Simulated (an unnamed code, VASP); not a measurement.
V3RuN: VASP beside the unnamed code

```
Ru V N
1.0
     3.91316    0.00000    0.00000
     0.00000    3.91316    0.00000
     0.00000    0.00000    3.91316
Ru V N
1 3 1
Direct
  0.00000 0.00000 0.00000
  0.00000 0.50000 0.50000
  0.50000 0.00000 0.50000
  0.50000 0.50000 0.00000
  0.50000 0.50000 0.50000
```

The cell was built by a generator and needn't be a form met in nature.

Alike in both runs: functional PBE; k mesh 5 × 5 × 5; no spin polarisation.

The unnamed code relaxed the structure, and its values are those at the end. VASP's run is a single point on that final structure, the one shown.

```csv
,VASP,unnamed code
version,VASP 6.6.1,unnamed code
potentials or method,"VASP PAW PBE potentials, release 64 (Ru_pv, V_sv, N)",PAW plane waves
plane-wave cutoff (eV),520,420
occupations,"fermi-dirac, width 0.1 eV",fermi-dirac
valence electrons in the cell,58,60
```

```tsv
	VASP	unnamed code	unnamed code less VASP
gap on the k mesh at the Fermi level (eV)	none	none	-
pressure (GPa)	0.6	0.0	-0.53
```

A gap of «none» marks a metal or a gap that the smearing closes. The two sets of potentials don't hold the same shells in valence.

Caveats: the run has no spin polarisation. With open d or f shells a metallic result of PBE can be an artefact of self-interaction; +U or a hybrid may open a gap.
